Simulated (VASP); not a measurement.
Computed with LDA (Ceperley-Alder, Perdew-Zunger), VASP's LDA PAW potentials (set 64) (plane waves; VASP 6.6.1).

The input files of a VASP run:

### INCAR
```
! general
SYSTEM   =  HfC
PREC     =  Accurate
ENCUT    =  620
LREAL    =  .False.
LASPH    =  .True.

! electronic loop
EDIFF    =  1E-6
NELM     =  100
ALGO     =  Normal
LMAXMIX  =  6

! smearing
ISMEAR   =  1
SIGMA    =  0.1

! ions
IBRION   =  2
NSW      =  40
ISIF     =  3
EDIFFG   =  -0.02
PSTRESS  =  300

! output
LWAVE    =  .False.
LCHARG   =  .False.
```

KPOINTS:
```
Automatic mesh
0
gamma
 14 14 14
0 0 0
```

### POSCAR
```
HfC
1
    0.0000000000     2.2179124364     2.2179124364
    2.2179124364     0.0000000000     2.2179124364
    2.2179124364     2.2179124364     0.0000000000
Hf C
1 1
Direct
  1.0000000000   1.0000000000   1.0000000000
  0.5000000000   0.5000000000   0.5000000000
```

POTCAR, in this order: Hf_pv C (LDA.64 set). Program: vasp_std.

Unless said otherwise, spin-orbit coupling is left out, though it shifts the bands of the heavy elements here.

Question: Predict the energy per atom (σ→0, without the pressure-volume term) and band gap (on the k-mesh).

Answer: 
- energy per atom (σ→0): -11.355 eV/atom
- band gap (on the k-mesh): none (metal, semimetal or under 0.01 eV)

File OSZICAR:
```
...
DAV:   6    -0.227908987275E+02    0.29881E+01   -0.18544E+01  2474   0.234E+01    0.514E+01
DAV:   7    -0.227254241849E+02    0.65475E-01   -0.51011E-01  2561   0.566E+00    0.250E+01
DAV:   8    -0.227121517708E+02    0.13272E-01   -0.24408E-02  2542   0.153E+00    0.372E+00
DAV:   9    -0.227101452296E+02    0.20065E-02   -0.12428E-02  2613   0.646E-01    0.176E+00
DAV:  10    -0.227099103098E+02    0.23492E-03   -0.89696E-04  2641   0.246E-01    0.107E-01
DAV:  11    -0.227099078270E+02    0.24829E-05   -0.48275E-05  2718   0.628E-02    0.186E-02
DAV:  12    -0.227099069642E+02    0.86274E-06   -0.16388E-06  1876   0.135E-02
   1 F= -.18624138E+02 E0= -.18624071E+02  d E =-.186241E+02
```

The compound is HfC in the rock salt structure. It was relaxed first under an external pressure of 30 GPa. F and E0 in the last line of OSZICAR include the pressure-volume term (PSTRESS), so they are enthalpies; the energy per atom above leaves it out.
